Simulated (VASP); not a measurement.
Calculation: r2SCAN meta-GGA, VASP's PBE PAW potentials (set 64) (plane waves; VASP).

The input files of a VASP run:

**KPOINTS**
```
Automatic mesh
0
Gamma
6 4 1
0 0 0
```

### POSCAR
```
Ba(211) slab
1.0
  4.3992612715   0.0000000000   0.0000000000
  0.0000000000   7.1839627079   0.0000000000
  0.0000000000   0.0000000000  25.5479283704
Ba
5
Direct
  0.2938740595   0.5000000000   0.3385878549
  0.7156843126   0.0000000000   0.4197975817
  0.0000000000   0.5000000000   0.5000000000
  0.2843156874   0.0000000000   0.5802024183
  0.7061259405   0.5000000000   0.6614121451
```

### INCAR
```
LASPH = .TRUE.   # aspherical one-centre terms
NELMIN = 4
ISIF = 2   # forces and stress, cell fixed
IDIPOL = 3
NELM = 100
SIGMA = 0.1   # width (eV)
LMIXTAU = .TRUE.
EDIFFG = -0.03
NSW = 120
ENCUT = 400   # plane-wave cut-off (eV)
SYSTEM = Ba(211) slab
LREAL = .FALSE.
LWAVE = .TRUE.
METAGGA = R2SCAN
PREC = Normal
DIPOL = 0.5 0.5 0.5
ISMEAR = 1   # Methfessel-Paxton
LMAXMIX = 4   # l cut-off of mixed one-centre charges
LCHARG = .FALSE.
ALGO = Normal   # blocked Davidson
IBRION = 2   # conjugate gradients
LDIPOL = .TRUE.
EDIFF = 1E-5
```

POTCAR, in this order: Ba_sv (PBE.64 set). Program: vasp_std.

The run wrote:

**OUTCAR**
```
 ion  position               nearest neighbor table
   1  0.294  0.500  0.339-   3 4.32   2 4.54   2 4.54
   2  0.716  0.000  0.420-   3 4.32   3 4.32   4 4.52   1 4.54   1 4.54
   3  0.000  0.500  0.500-   2 4.32   4 4.32   2 4.32   4 4.32   1 4.32   5 4.32
   4  0.284  0.000  0.580-   3 4.32   3 4.32   2 4.52   5 4.54   5 4.54
   5  0.706  0.500  0.661-   3 4.32   4 4.54   4 4.54
  LATTYP: Found a simple orthorhombic cell.
 ALAT       =     4.3992612715
 B/A-ratio  =     1.6329929651
 C/A-ratio  =     5.8073223648
 Subroutine PRICEL returns:
 Original cell was already a primitive cell.
 Subroutine GETGRP returns: Found  4 space group operations
The static configuration has the point symmetry C_2h.
The dynamic configuration has the point symmetry C_2h.
 Subroutine INISYM returns: Found  4 space group operations
 Subroutine IBZKPT returns following result:
 Found     12 irreducible k-points:

 Following reciprocal coordinates:
            Coordinates               Weight
  0.000000  0.000000  0.000000      1.000000
  0.166667  0.000000  0.000000      2.000000
  0.333333  0.000000  0.000000      2.000000
  0.500000  0.000000  0.000000      1.000000
  0.000000  0.250000  0.000000      2.000000
  0.166667  0.250000  0.000000      4.000000
  0.333333  0.250000  0.000000      4.000000
  0.500000  0.250000  0.000000      2.000000
  0.000000  0.500000  0.000000      1.000000
  0.166667  0.500000  0.000000      2.000000
  0.333333  0.500000  0.000000      2.000000
  0.500000  0.500000  0.000000      1.000000
   k-points           NKPTS =     12   k-points in BZ     NKDIM =     12   number of bands    NBANDS=     30
   number of dos      NEDOS =    301   number of ions     NIONS =      5
   total plane-waves  NPLWV = 108864
   dimension x,y,z NGX =    24 NGY =   36 NGZ =  126
   dimension x,y,z NGXF=    48 NGYF=   72 NGZF=  252
   ions per type =               5
   PREC   = normal    normal or accurate (medium, high low for compatibility)
   ISTART =      0    job   : 0-new  1-cont  2-samecut
   ICHARG =      2    charge: 1-file 2-atom 10-const
   ISPIN  =      1    spin polarized calculation?
   LNONCOLLINEAR =      F non collinear calculations
   LSORBIT =      F    spin-orbit coupling
   INIWAV =      1    electr: 0-lowe 1-rand  2-diag
   ENCUT  =  400.0 eV  29.40 Ry    5.42 a.u.   7.17 11.72 41.66*2*pi/ulx,y,z
   NELM   =    100;   NELMIN=  4; NELMDL= -5     # of ELM steps
   EDIFF  = 0.1E-04   stopping-criterion for ELM
   LREAL  =      F    real-space projection
   NLSPLINE    = F    spline interpolate recip. space projectors
   LMAXMIX     =    4 max onsite mixed and CHGCAR
   VOSKOWN=      0    Vosko Wilk Nusair interpolation
   EDIFFG = -.3E-01   stopping-criterion for IOM
   NSW    =    120    number of steps for IOM
   NBLOCK =      1;   KBLOCK =    120    inner block; outer block
   IBRION =      2    ionic relax: 0-MD 1-quasi-New 2-CG
   NFREE  =      1    steps in history (QN), initial steepest desc. (CG)
   ISIF   =      2    stress and relaxation
   ISYM   =      2    0-nonsym 1-usesym 2-fastsym
   TEIN   =    0.0    initial temperature
   TEBEG  =    0.0;   TEEND  =   0.0 temperature during run
   SMASS  =  -3.00    Nose mass-parameter (am)
   PSTRESS=    0.0 pullay stress
   NELECT =      50.0000    total number of electrons
   EFERMI =   0.00;   METHOD = LEGACY
   ISMEAR =     1;   SIGMA  =   0.10  broadening in eV -4-tet -1-fermi 0-gaus
   IALGO  =     38    algorithm
   LDIAG  =      T    sub-space diagonalisation (order eigenvalues)
   IMIX   =      4    mixing-type and parameters
     AMIX     =   0.40;   BMIX     =  1.00
     AMIX_MAG =   1.60;   BMIX_MAG =  1.00
     AMIN     =   0.10
   METAGGA = R2SCAN    functional components
   VOSKOWN =     0    Vosko Wilk Nusair interpolation
...
```

**OSZICAR**
```
       N       E                     dE             d eps       ncg     rms          rms(c)
DAV:   1     0.343351572946E+03    0.34335E+03   -0.15962E+04   840   0.984E+02
DAV:   2    -0.781229919732E+02   -0.42147E+03   -0.41761E+03  1102   0.238E+02
DAV:   3    -0.142948636603E+03   -0.64826E+02   -0.64619E+02   982   0.997E+01
DAV:   4    -0.146297297550E+03   -0.33487E+01   -0.33255E+01  1088   0.213E+01
DAV:   5    -0.146393785925E+03   -0.96488E-01   -0.95836E-01  1120   0.354E+00    0.420E+00
DAV:   6    -0.138618093255E+03    0.77757E+01   -0.12095E+01   962   0.106E+01    0.345E+00
DAV:   7    -0.136059252593E+03    0.25588E+01   -0.15893E+00   890   0.720E+00    0.199E+00
DAV:   8    -0.138344510415E+03   -0.22853E+01   -0.85019E-01   976   0.358E+00    0.738E-01
DAV:   9    -0.135590227784E+03    0.27543E+01   -0.49733E-01   828   0.357E+00    0.255E-01
DAV:  10    -0.135113704330E+03    0.47652E+00   -0.61554E-02  1016   0.122E+00    0.161E-01
DAV:  11    -0.134774969164E+03    0.33874E+00   -0.23731E-02   992   0.758E-01    0.139E-01
DAV:  12    -0.134159907918E+03    0.61506E+00   -0.32557E-02   840   0.132E+00    0.104E-01
DAV:  13    -0.132934279599E+03    0.12256E+01   -0.12562E-01   804   0.232E+00    0.784E-02
DAV:  14    -0.132800356399E+03    0.13392E+00   -0.64858E-03   992   0.402E-01    0.826E-02
DAV:  15    -0.132528125611E+03    0.27223E+00   -0.87204E-03   846   0.736E-01    0.711E-02
DAV:  16    -0.131654789241E+03    0.87334E+00   -0.10710E-01   780   0.279E+00    0.508E-02
DAV:  17    -0.131453768697E+03    0.20102E+00   -0.16771E-02   854   0.111E+00    0.444E-02
DAV:  18    -0.131382727226E+03    0.71041E-01   -0.20063E-03   980   0.305E-01    0.513E-02
DAV:  19    -0.131307933324E+03    0.74794E-01   -0.14871E-03   920   0.285E-01    0.615E-02
DAV:  20    -0.130773946566E+03    0.53399E+00   -0.18930E-01   720   0.432E+00    0.690E-02
DAV:  21    -0.130668342175E+03    0.10560E+00   -0.15145E-01   732   0.379E+00    0.116E-01
DAV:  22    -0.130660518608E+03    0.78236E-02   -0.38391E-03  1040   0.195E-01    0.125E-01
DAV:  23    -0.130662638310E+03   -0.21197E-02   -0.12233E-04   808   0.668E-02    0.123E-01
DAV:  24    -0.130665237246E+03   -0.25989E-02   -0.21157E-05   664   0.311E-02    0.123E-01
DAV:  25    -0.130670757902E+03   -0.55207E-02   -0.14144E-03   822   0.371E-01    0.138E-01
DAV:  26    -0.130642262697E+03    0.28495E-01   -0.12086E-03   798   0.246E-01    0.167E-01
DAV:  27    -0.130673242246E+03   -0.30980E-01   -0.90281E-04   792   0.212E-01    0.150E-01
DAV:  28    -0.130636269415E+03    0.36973E-01   -0.36318E-03   792   0.511E-01    0.166E-01
DAV:  29    -0.130646487736E+03   -0.10218E-01   -0.60622E-04   804   0.210E-01    0.163E-01
DAV:  30    -0.130762422795E+03   -0.11594E+00   -0.13813E-01   732   0.318E+00    0.146E-01
DAV:  31    -0.130760398463E+03    0.20243E-02   -0.37722E-03  1016   0.275E-01    0.158E-01
DAV:  32    -0.130763954367E+03   -0.35559E-02   -0.12741E-04   850   0.488E-02    0.155E-01
DAV:  33    -0.130765396570E+03   -0.14422E-02   -0.13284E-03   852   0.323E-01    0.156E-01
DAV:  34    -0.130753664310E+03    0.11732E-01   -0.57287E-03   816   0.640E-01    0.147E-01
DAV:  35    -0.130754336147E+03   -0.67184E-03   -0.32103E-03   904   0.454E-01    0.151E-01
DAV:  36    -0.130761811147E+03   -0.74750E-02   -0.17658E-03   786   0.377E-01    0.148E-01
DAV:  37    -0.130768133595E+03   -0.63224E-02   -0.82017E-03   774   0.811E-01    0.144E-01
DAV:  38    -0.130777715276E+03   -0.95817E-02   -0.21813E-03   944   0.404E-01    0.142E-01
DAV:  39    -0.130778138795E+03   -0.42352E-03   -0.17368E-04  1032   0.102E-01    0.142E-01
DAV:  40    -0.130783826302E+03   -0.56875E-02   -0.14031E-04   846   0.847E-02    0.140E-01
DAV:  41    -0.130791809630E+03   -0.79833E-02   -0.55220E-03   768   0.631E-01    0.133E-01
DAV:  42    -0.130791813681E+03   -0.40518E-05   -0.43123E-04   984   0.118E-01    0.132E-01
DAV:  43    -0.130793324448E+03   -0.15108E-02   -0.54239E-05   746   0.482E-02    0.128E-01
DAV:  44    -0.130793643993E+03   -0.31954E-03   -0.30066E-06   552   0.106E-02    0.127E-01
DAV:  45    -0.130795090015E+03   -0.14460E-02   -0.17476E-03   792   0.345E-01    0.125E-01
DAV:  46    -0.130802461025E+03   -0.73710E-02   -0.29323E-03   756   0.481E-01    0.116E-01
DAV:  47    -0.130826349627E+03   -0.23889E-01   -0.11287E-02   732   0.769E-01    0.908E-02
DAV:  48    -0.130817592208E+03    0.87574E-02   -0.29732E-03   936   0.412E-01    0.883E-02
DAV:  49    -0.130817976446E+03   -0.38424E-03   -0.59582E-04   996   0.168E-01    0.859E-02
DAV:  50    -0.130819613148E+03   -0.16367E-02   -0.55152E-05   896   0.567E-02    0.861E-02
DAV:  51    -0.130783814949E+03    0.35798E-01   -0.15248E-02   768   0.106E+00    0.878E-02
DAV:  52    -0.130779581147E+03    0.42338E-02   -0.74080E-04   984   0.162E-01    0.888E-02
DAV:  53    -0.130778894526E+03    0.68662E-03   -0.26198E-05   736   0.128E-02    0.891E-02
DAV:  54    -0.130778898692E+03   -0.41662E-05   -0.28445E-06   540   0.120E-02
   1 F= -.13077890E+03 E0= -.13078234E+03  d E =-.130779E+03
```

**OUTCAR**
```
------------------------ aborting loop because EDIFF is reached ----------------------------------------
  FORCE on cell =-STRESS in cart. coord.  units (eV):
  Direction    XX          YY          ZZ          XY          YZ          ZX
  --------------------------------------------------------------------------------------
  Total        2.7008731      0.8811049      1.6114821      0.0000000      0.0000000      0.2490288
  in kB        5.3593887      1.7483915      3.1976914      0.0000000      0.0000000      0.4941522
  external PRESSURE =       3.4351572 kB  Pullay stress =       0.0000000 kB
  volume of cell :      807.42
      direct lattice vectors                 reciprocal lattice vectors
     4.399261272  0.000000000  0.000000000     0.227310891  0.000000000  0.000000000
     0.000000000  7.183962708  0.000000000     0.000000000  0.139198941  0.000000000
     0.000000000  0.000000000 25.547928370     0.000000000  0.000000000  0.039142117
 POSITION                                       TOTAL-FORCE (eV/Angst)
 -----------------------------------------------------------------------------------
      1.29283      3.59198      8.65022        -0.027429      0.000000      0.005005
      3.14848      0.00000     10.72496        -0.008724      0.000000     -0.023472
      0.00000      3.59198     12.77396         0.000000      0.000000     -0.000000
      1.25078      0.00000     14.82297         0.008724      0.000000      0.023472
      3.10643      3.59198     16.89771         0.027429     -0.000000     -0.005005
 -----------------------------------------------------------------------------------
    total drift:                                0.000000     -0.000000     -0.000000
  FREE ENERGIE OF THE ION-ELECTRON SYSTEM (eV)
  ---------------------------------------------------
  free  energy   TOTEN  =      -130.7788986922 eV

  energy  without entropy=     -130.7892128215  energy(sigma->0) =     -130.78233674

 reached required accuracy - stopping structural energy minimisation
```
(Selected blocks of OUTCAR.)

The cell is a thin slab with vacuum, built from Ba (bcc): (211) face. The electronic loop stopped on a small energy change while the charge residual, rms(c), was stalled near 0.009. Three steps before the end the energy still jumped by 0.036 eV, so the energy isn't converged to EDIFF, and the forces and the stop of the relaxation are uncertain too.
